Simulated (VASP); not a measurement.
Output of a VASP run:

**OUTCAR**
```
 ion  position               nearest neighbor table
   1  0.000  0.000  0.000-   2 3.05   3 3.05   3 3.05   2 3.05   3 3.05   2 3.05
   2  0.333  0.667  0.304-   1 3.05   1 3.05   1 3.05   3 3.45   3 3.45   3 3.45
   3  0.667  0.333  0.696-   1 3.05   1 3.05   1 3.05   2 3.45   2 3.45   2 3.45
  LATTYP: Found a hexagonal cell.
 ALAT       =     3.9850353239
 C/A-ratio  =     1.6492418027
 Subroutine PRICEL returns:
 Original cell was already a primitive cell.
 Subroutine GETGRP returns: Found 12 space group operations
The static configuration has the point symmetry D_3d.
The dynamic configuration has the point symmetry D_3d.
 Subroutine INISYM returns: Found 12 space group operations
 Subroutine IBZKPT returns following result:
 Found     28 irreducible k-points:

 Following reciprocal coordinates:
            Coordinates               Weight
  0.000000  0.000000  0.000000      1.000000
  0.142857 -0.000000  0.000000      6.000000
  0.285714  0.000000  0.000000      6.000000
  0.428571 -0.000000  0.000000      6.000000
  0.142857  0.142857  0.000000      6.000000
  0.285714  0.142857  0.000000     12.000000
  0.428571  0.142857  0.000000      6.000000
  0.285714  0.285714  0.000000      6.000000
  0.000000  0.000000  0.250000      2.000000
  0.142857 -0.000000  0.250000      6.000000
 -0.000000  0.142857  0.250000      6.000000
  0.285714  0.000000  0.250000      6.000000
  0.000000  0.285714  0.250000      6.000000
  0.428571 -0.000000  0.250000      6.000000
 -0.000000  0.428571  0.250000      6.000000
  0.142857  0.142857  0.250000     12.000000
  0.285714  0.142857  0.250000     12.000000
 -0.142857  0.428571  0.250000     12.000000
  0.428571  0.142857  0.250000     12.000000
  0.285714  0.285714  0.250000     12.000000
  0.000000  0.000000  0.500000      1.000000
  0.142857 -0.000000  0.500000      6.000000
  0.285714  0.000000  0.500000      6.000000
  0.428571 -0.000000  0.500000      6.000000
  0.142857  0.142857  0.500000      6.000000
  0.285714  0.142857  0.500000     12.000000
  0.428571  0.142857  0.500000      6.000000
  0.285714  0.285714  0.500000      6.000000
   k-points           NKPTS =     28   k-points in BZ     NKDIM =     28   number of bands    NBANDS=     18
   number of dos      NEDOS =    301   number of ions     NIONS =      3
   total plane-waves  NPLWV =  43200
   dimension x,y,z NGX =    30 NGY =   30 NGZ =   48
   dimension x,y,z NGXF=    60 NGYF=   60 NGZF=   96
   ions per type =               1   2
   PREC   = accura    normal or accurate (medium, high low for compatibility)
   ISTART =      0    job   : 0-new  1-cont  2-samecut
   ICHARG =      2    charge: 1-file 2-atom 10-const
   ISPIN  =      1    spin polarized calculation?
   LNONCOLLINEAR =      F non collinear calculations
   LSORBIT =      F    spin-orbit coupling
   INIWAV =      1    electr: 0-lowe 1-rand  2-diag
   ENCUT  =  500.0 eV  36.75 Ry    6.06 a.u.   7.27  7.27 11.98*2*pi/ulx,y,z
   NELM   =    100;   NELMIN=  2; NELMDL= -5     # of ELM steps
   EDIFF  = 0.1E-05   stopping-criterion for ELM
   LREAL  =      F    real-space projection
   NLSPLINE    = F    spline interpolate recip. space projectors
   LMAXMIX     =    4 max onsite mixed and CHGCAR
   VOSKOWN=      0    Vosko Wilk Nusair interpolation
   EDIFFG = -.2E-01   stopping-criterion for IOM
   NSW    =     40    number of steps for IOM
   NBLOCK =      1;   KBLOCK =     40    inner block; outer block
   IBRION =      2    ionic relax: 0-MD 1-quasi-New 2-CG
   NFREE  =      1    steps in history (QN), initial steepest desc. (CG)
   ISIF   =      3    stress and relaxation
   ISYM   =      2    0-nonsym 1-usesym 2-fastsym
   TEIN   =    0.0    initial temperature
   TEBEG  =    0.0;   TEEND  =   0.0 temperature during run
   SMASS  =  -3.00    Nose mass-parameter (am)
   PSTRESS=  100.0 pullay stress
   NELECT =      28.0000    total number of electrons
   EFERMI =   0.00;   METHOD = LEGACY
   ISMEAR =     0;   SIGMA  =   0.05  broadening in eV -4-tet -1-fermi 0-gaus
...
```

OSZICAR:
```
       N       E                     dE             d eps       ncg     rms          rms(c)
DAV:   1     0.237789822731E+03    0.23779E+03   -0.12231E+04  1008   0.142E+03
DAV:   2     0.126671671319E+02   -0.22512E+03   -0.21908E+03  1136   0.351E+02
DAV:   3    -0.867507810508E+01   -0.21342E+02   -0.20214E+02  1276   0.111E+02
DAV:   4    -0.946827722268E+01   -0.79320E+00   -0.79076E+00  1384   0.229E+01
DAV:   5    -0.948483438905E+01   -0.16557E-01   -0.16551E-01  1242   0.303E+00    0.746E+00
DAV:   6    -0.940925404564E+01    0.75580E-01   -0.17176E-01  1424   0.349E+00    0.473E+00
DAV:   7    -0.940088067447E+01    0.83734E-02   -0.10069E-01  1152   0.190E+00    0.409E-01
DAV:   8    -0.939870830057E+01    0.21724E-02   -0.13197E-02  1110   0.105E+00    0.303E-01
DAV:   9    -0.939870735068E+01    0.94989E-06   -0.17169E-03  1092   0.267E-01    0.402E-02
DAV:  10    -0.939870652960E+01    0.82109E-06   -0.10680E-04  1214   0.988E-02    0.228E-02
DAV:  11    -0.939870833908E+01   -0.18095E-05   -0.89187E-06  1092   0.229E-02    0.736E-03
DAV:  12    -0.939870845339E+01   -0.11431E-06   -0.49520E-07   568   0.721E-03
   1 F= -.37571271E+01 E0= -.37571271E+01  d E =-.375713E+01
```

**OUTCAR**
```
------------------------ aborting loop because EDIFF is reached ----------------------------------------
  FORCE on cell =-STRESS in cart. coord.  units (eV):
  Direction    XX          YY          ZZ          XY          YZ          ZX
  --------------------------------------------------------------------------------------
  Total        5.6575663      5.6575690      5.6759010      0.0000000     -0.0000000     -0.0000000
  in kB      100.2833411    100.2833893    100.6083335      0.0000000     -0.0000000     -0.0000000
  external PRESSURE =       0.3916880 kB  Pullay stress =     100.0000000 kB
  volume of cell :       90.39
      direct lattice vectors                 reciprocal lattice vectors
     1.992517303 -3.451142033  0.000000000     0.250938850 -0.144879578  0.000000000
     1.992517303  3.451142033  0.000000000     0.250938850  0.144879578  0.000000000
     0.000000000  0.000000000  6.572286842     0.000000000  0.000000000  0.152154041
  FREE ENERGIE OF THE ION-ELECTRON SYSTEM (eV)
  ---------------------------------------------------
  free  energy   TOTEN  =        -9.3987084534 eV

  energy  without entropy=       -9.3987084534  energy(sigma->0) =       -9.39870845
  enthalpy is  TOTEN    =        -3.7571270705 eV   P V=        5.6415813828

 reached required accuracy - stopping structural energy minimisation
```
(Selected blocks of OUTCAR.)

### POSCAR
```
PbI2
1
    1.9925173027    -3.4511420329     0.0000000000
    1.9925173027     3.4511420329    -0.0000000000
    0.0000000000    -0.0000000000     6.5722868415
Pb I
1 2
Direct
  0.0000000000   0.0000000000   0.0000000000
  0.3333330000   0.6666670000   0.3042939650
  0.6666670000   0.3333330000   0.6957060350
```

Q: Write an INCAR and KPOINTS that could have produced this output.

A: This is not unique; one that fits is the input of the run itself, LDA (Ceperley-Alder, Perdew-Zunger), plane waves, VASP's LDA PAW potentials (set 64).

INCAR:
```
# general
SYSTEM  = PbI2
PREC    = Accurate
ENCUT   = 500
LREAL   = .FALSE.
LASPH   = .TRUE.

# electronic loop
EDIFF   = 1E-6
NELM    = 100
ALGO    = Normal
LMAXMIX = 4

# smearing
ISMEAR  = 0
SIGMA   = 0.05

# ions
IBRION  = 2
NSW     = 40
ISIF    = 3
EDIFFG  = -0.02
PSTRESS = 100

# output
LWAVE   = .FALSE.
LCHARG  = .FALSE.
```

KPOINTS:
```
Automatic
0
gamma
7 7 4
0 0 0
```

POTCAR, in this order: Pb_d I (LDA.64 set). Program: vasp_std.

The compound is PbI2 in the 1T layered structure. It was relaxed first under an external pressure of 10 GPa.
